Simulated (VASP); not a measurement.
# CaTiO3 in VASP 6.6.1, single-point calculation

INCAR

```
LASPH = .TRUE.
GGA = PE
ENCUT = 520
ISMEAR = -1
ISIF = 2
LCHARG = .FALSE.
SIGMA = 0.02
IBRION = -1
PREC = Accurate
NBANDS = 24
EDIFF = 1E-7
NELM = 120
NSW = 0
LREAL = .FALSE.
LWAVE = .FALSE.
```

KPOINTS

```
KPOINTS created by Atomic Simulation Environment
0
Gamma
6 6 6
0 0 0
```

POSCAR

```
Ca Ti O
 1.0000000000000000
     3.8520182937000000    0.0000000000000000    0.0000000000000000
     0.0000000000000000    3.8520182937000000    0.0000000000000000
     0.0000000000000000    0.0000000000000000    3.7749779278000002
 Ca  Ti  O
   1   1   3
Cartesian
  0.0000000000000000  0.0000000000000000  0.0000000000000000
  1.9260091468500000  1.9260091468500000  1.8874889639000001
  1.9260091468500000  1.9260091468500000  0.0000000000000000
  1.9260091468500000  0.0000000000000000  1.8874889639000001
  0.0000000000000000  1.9260091468500000  1.8874889639000001
```

The recommended PBE PAW datasets give the neutral cell 40 valence electrons.

Command

```
mpirun -np 1 vasp_std
```

OSZICAR

```
N       E                     dE             d eps       ncg     rms          rms(c)
DAV:   1     0.495901165810E+03    0.49590E+03   -0.21831E+04  1920   0.188E+03
DAV:   2     0.750226387188E+01   -0.48840E+03   -0.48141E+03  2264   0.529E+02
DAV:   3    -0.468899663208E+02   -0.54392E+02   -0.53523E+02  2752   0.167E+02
DAV:   4    -0.496559259600E+02   -0.27660E+01   -0.27647E+01  2760   0.357E+01
DAV:   5    -0.497295526383E+02   -0.73627E-01   -0.73620E-01  2800   0.549E+00    0.257E+01
DAV:   6    -0.398265873260E+02    0.99030E+01   -0.66390E+01  2704   0.796E+01    0.864E+00
DAV:   7    -0.400332872029E+02   -0.20670E+00   -0.86620E+00  2392   0.226E+01    0.677E+00
DAV:   8    -0.400269277720E+02    0.63594E-02   -0.10364E+00  2656   0.104E+01    0.188E+00
DAV:   9    -0.400215689987E+02    0.53588E-02   -0.18903E-01  2488   0.399E+00    0.858E-01
DAV:  10    -0.400188606308E+02    0.27084E-02   -0.60605E-02  2920   0.199E+00    0.382E-01
DAV:  11    -0.400183232970E+02    0.53733E-03   -0.24145E-02  2648   0.126E+00    0.267E-01
DAV:  12    -0.400175496500E+02    0.77365E-03   -0.64454E-03  2360   0.841E-01    0.475E-02
DAV:  13    -0.400175669026E+02   -0.17253E-04   -0.25742E-04  2704   0.132E-01    0.211E-02
DAV:  14    -0.400175639317E+02    0.29709E-05   -0.49738E-05  2872   0.485E-02    0.410E-03
DAV:  15    -0.400175645135E+02   -0.58180E-06   -0.41594E-06  2640   0.164E-02    0.426E-03
DAV:  16    -0.400175644183E+02    0.95194E-07   -0.12579E-06  2280   0.964E-03    0.473E-04
DAV:  17    -0.400175644307E+02   -0.12365E-07   -0.72647E-08  1608   0.202E-03
   1 F= -.40017564E+02 E0= -.40017564E+02  d E =-.122091E-12
```

From OUTCAR

```
k-points           NKPTS =     40   k-points in BZ     NKDIM =     40   number of bands    NBANDS=     24

   NELECT =      40.0000    total number of electrons

   dimension x,y,z NGX =    30 NGY =   30 NGZ =   28
   dimension x,y,z NGXF=    60 NGYF=   60 NGZF=   56

  energy-cutoff  :      520.00
  volume of cell :       56.01
      direct lattice vectors                 reciprocal lattice vectors
     3.852018294  0.000000000  0.000000000     0.259604167  0.000000000  0.000000000
     0.000000000  3.852018294  0.000000000     0.000000000  0.259604167  0.000000000
     0.000000000  0.000000000  3.774977928     0.000000000  0.000000000  0.264902211

 k-points in reciprocal lattice and weights: KPOINTS created by Atomic Simulation Env
   0.00000000  0.00000000  0.00000000       0.005
   0.16666667  0.00000000  0.00000000       0.019
   0.33333333  0.00000000  0.00000000       0.019
   0.50000000  0.00000000  0.00000000       0.009
   0.16666667  0.16666667  0.00000000       0.019
   0.33333333  0.16666667  0.00000000       0.037
   0.50000000  0.16666667  0.00000000       0.019
   0.33333333  0.33333333  0.00000000       0.019
   ...

 E-fermi :   5.2147

 k-point     1 :       0.0000    0.0000    0.0000
  band No.  band energies     occupation
      1     -51.5999      2.00000
      2     -34.5476      2.00000
      3     -27.9012      2.00000
      4     -27.8753      2.00000
      5     -27.8753      2.00000
      6     -15.5159      2.00000
      7     -15.5159      2.00000
      8     -15.5041      2.00000
      9     -13.0781      2.00000
     10     -11.9939      2.00000
     11     -11.9109      2.00000
     12       1.4966      2.00000
     13       1.4966      2.00000
     14       1.6448      2.00000
     15       3.4220      2.00000
     16       3.4220      2.00000
     17       3.4917      2.00000
     18       4.2422      2.00000
     19       4.2422      2.00000
     20       4.2715      2.00000
     21       6.6047      0.00000
     22       6.6432      0.00000
     23       6.6432      0.00000
     24       9.2374      0.00000

 k-point     2 :       0.1667    0.0000    0.0000
  band No.  band energies     occupation
      1     -51.5994      2.00000
      2     -34.5460      2.00000
      3     -27.9003      2.00000
      4     -27.8971      2.00000
      5     -27.8744      2.00000
      6     -15.5949      2.00000
      7     -15.5130      2.00000
      8     -15.5011      2.00000
      9     -12.9069      2.00000
     10     -11.9701      2.00000
     11     -11.8310      2.00000
     12       1.2023      2.00000
     13       1.5079      2.00000
     14       1.6538      2.00000
     15       3.0611      2.00000
     16       3.1344      2.00000
     17       3.1937      2.00000
     18       3.4003      2.00000
     19       4.1158      2.00000
     20       4.1396      2.00000
     21       6.6901      0.00000
     22       7.2133      0.00000
     23       7.2435      0.00000
     24       9.3833      0.00000

 ...

  Total        2.4749014      2.4749014      4.5816280      0.0000000      0.0000000      0.0000000
  in kB       70.7908920     70.7908920    131.0506892      0.0000000      0.0000000      0.0000000
  external PRESSURE =      90.8774911 kB  Pullay stress =       0.0000000 kB

 POSITION                                       TOTAL-FORCE (eV/Angst)
 -----------------------------------------------------------------------------------
      0.00000      0.00000      0.00000         0.000000      0.000000      0.000000
      1.92601      1.92601      1.88749         0.000000      0.000000      0.000000
      1.92601      1.92601      0.00000         0.000000      0.000000      0.000000
      1.92601      0.00000      1.88749         0.000000      0.000000      0.000000
      0.00000      1.92601      1.88749         0.000000      0.000000      0.000000
 -----------------------------------------------------------------------------------
    total drift:                                0.000000      0.000000     -0.000000

  FREE ENERGIE OF THE ION-ELECTRON SYSTEM (eV)
  ---------------------------------------------------
  free  energy   TOTEN  =       -40.0175644307 eV

  energy  without entropy=      -40.0175644307  energy(sigma->0) =      -40.01756443
```

It converged. Results: gap between bands v and c on the k mesh 1.90 eV; least direct gap on the k mesh 2.33 eV; pressure 9.1 GPa. Band v is the last that the valence electrons fill when counted band by band, and c is the next.

On sound settings PBE gives a gap of 1.90 eV on its mesh and a pressure of 9.1 GPa for the intended cell.

The run took about 58 s on one core of a shared host (Intel Xeon Platinum 8488C) and held 0.21 GiB at most.
